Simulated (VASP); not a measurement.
Computed with MS2 meta-GGA, VASP's PBE PAW potentials (set 64) (plane waves; VASP).

VASP input:

File POSCAR:
```
Li2Se
1
    0.0000000000     2.8950603549     2.8950603549
    2.8950603549     0.0000000000     2.8950603549
    2.8950603549     2.8950603549     0.0000000000
Li Se
2 1
Direct
  0.2500000000   0.2500000000   0.2500000000
  0.7500000000   0.7500000000   0.7500000000
  0.0000000000   0.0000000000   0.0000000000
```

File KPOINTS:
```
Automatic
0
gamma
  7 7 7
0 0 0
```

**INCAR**
```
SYSTEM = Li2Se
PREC = Accurate
ENCUT = 520
EDIFF = 1E-7
NELM = 100
ALGO = Normal
LREAL = .FALSE.
LASPH = .TRUE.
ISMEAR = 0
SIGMA = 0.05
METAGGA = MS2
LMIXTAU = .TRUE.
LMAXMIX = 4
LWAVE = .FALSE.
LCHARG = .FALSE.
ISIF = 2
```

POTCAR, in this order: Li_sv Se (PBE.64 set). Program: vasp_std.

What VASP printed:

### OSZICAR
```
       N       E                     dE             d eps       ncg     rms          rms(c)
DAV:   1     0.266061982376E+02    0.26606E+02   -0.58167E+03   400   0.112E+03
DAV:   2    -0.152500596704E+02   -0.41856E+02   -0.40193E+02   526   0.183E+02
DAV:   3    -0.200497236198E+02   -0.47997E+01   -0.47858E+01   708   0.490E+01
DAV:   4    -0.201487847725E+02   -0.99061E-01   -0.99035E-01   554   0.854E+00
DAV:   5    -0.201503885491E+02   -0.16038E-02   -0.16037E-02   592   0.966E-01    0.474E+00
DAV:   6    -0.134666830860E+02    0.66837E+01   -0.19338E+00   400   0.184E+01    0.175E+00
DAV:   7    -0.141615288482E+02   -0.69485E+00   -0.10725E+00   400   0.116E+01    0.122E+00
DAV:   8    -0.137939570374E+02    0.36757E+00   -0.75767E-01   400   0.906E+00    0.755E-01
DAV:   9    -0.138128267598E+02   -0.18870E-01   -0.39128E-02   648   0.240E+00    0.787E-01
DAV:  10    -0.138857258867E+02   -0.72899E-01   -0.35270E-02   400   0.343E+00    0.794E-01
DAV:  11    -0.137687607909E+02    0.11697E+00   -0.92439E-02   400   0.495E+00    0.132E+00
DAV:  12    -0.141463398846E+02   -0.37758E+00   -0.23002E-01   400   0.748E+00    0.367E+00
DAV:  13    -0.141919973159E+02   -0.45657E-01   -0.34173E-02   490   0.252E+00    0.287E+00
DAV:  14    -0.140398551065E+02    0.15214E+00   -0.85591E-02   504   0.370E+00    0.107E+00
DAV:  15    -0.140511131779E+02   -0.11258E-01   -0.37518E-01   668   0.642E+00    0.394E+00
DAV:  16    -0.140771178705E+02   -0.26005E-01   -0.34699E-02   442   0.240E+00    0.367E+00
DAV:  17    -0.138945174037E+02    0.18260E+00   -0.13863E-01   400   0.473E+00    0.102E+00
DAV:  18    -0.139115728505E+02   -0.17055E-01   -0.72409E-02   458   0.350E+00    0.435E-01
DAV:  19    -0.139258861954E+02   -0.14313E-01   -0.10559E-02   416   0.152E+00    0.216E-01
DAV:  20    -0.139260555384E+02   -0.16934E-03   -0.23956E-03   406   0.648E-01    0.235E-01
DAV:  21    -0.139315980291E+02   -0.55425E-02   -0.19786E-03   404   0.818E-01    0.145E-01
DAV:  22    -0.139324082146E+02   -0.81019E-03   -0.40765E-03   544   0.771E-01    0.740E-02
DAV:  23    -0.139321929083E+02    0.21531E-03   -0.42060E-04   504   0.281E-01    0.101E-01
DAV:  24    -0.139319531555E+02    0.23975E-03   -0.11008E-04   452   0.128E-01    0.798E-02
DAV:  25    -0.139320961635E+02   -0.14301E-03   -0.80462E-04   500   0.320E-01    0.128E-02
DAV:  26    -0.139321855631E+02   -0.89400E-04   -0.98900E-05   498   0.150E-01    0.661E-03
DAV:  27    -0.139321810152E+02    0.45479E-05   -0.77452E-06   472   0.422E-02    0.191E-03
DAV:  28    -0.139321875828E+02   -0.65676E-05   -0.19424E-06   456   0.192E-02    0.128E-03
DAV:  29    -0.139321869086E+02    0.67414E-06   -0.58632E-07   480   0.112E-02    0.422E-04
DAV:  30    -0.139321878302E+02   -0.92153E-06   -0.18620E-07   406   0.630E-03    0.223E-04
DAV:  31    -0.139321875459E+02    0.28424E-06   -0.41193E-08   412   0.320E-03    0.421E-04
DAV:  32    -0.139321876402E+02   -0.94259E-07   -0.30038E-08   206   0.319E-03
   1 F= -.13932188E+02 E0= -.13932188E+02  d E =-.143698E-10
```

File OUTCAR:
```
------------------------ aborting loop because EDIFF is reached ----------------------------------------
  FORCE on cell =-STRESS in cart. coord.  units (eV):
  Direction    XX          YY          ZZ          XY          YZ          ZX
  --------------------------------------------------------------------------------------
  Total        0.9413130      0.9413130      0.9413130      0.0000000      0.0000000      0.0000000
  in kB       31.0771936     31.0771936     31.0771936      0.0000000      0.0000000      0.0000000
  external PRESSURE =      31.0771936 kB  Pullay stress =       0.0000000 kB
  volume of cell :       48.53
      direct lattice vectors                 reciprocal lattice vectors
     0.000000000  2.895060355  2.895060355    -0.172707971  0.172707971  0.172707971
     2.895060355  0.000000000  2.895060355     0.172707971 -0.172707971  0.172707971
     2.895060355  2.895060355  0.000000000     0.172707971  0.172707971 -0.172707971
 POSITION                                       TOTAL-FORCE (eV/Angst)
 -----------------------------------------------------------------------------------
      1.44753      1.44753      1.44753         0.000000      0.000000      0.000000
      4.34259      4.34259      4.34259        -0.000000     -0.000000     -0.000000
      0.00000      0.00000      0.00000         0.000000     -0.000000      0.000000
 -----------------------------------------------------------------------------------
    total drift:                                0.000000     -0.000000      0.000000
  FREE ENERGIE OF THE ION-ELECTRON SYSTEM (eV)
  ---------------------------------------------------
  free  energy   TOTEN  =       -13.9321876402 eV

  energy  without entropy=      -13.9321876402  energy(sigma->0) =      -13.93218764
```
(Selected blocks of OUTCAR.)

The compound is Li2Se in the antifluorite structure. This cell is one point of a volume scan, at 0.94 of the reference volume.
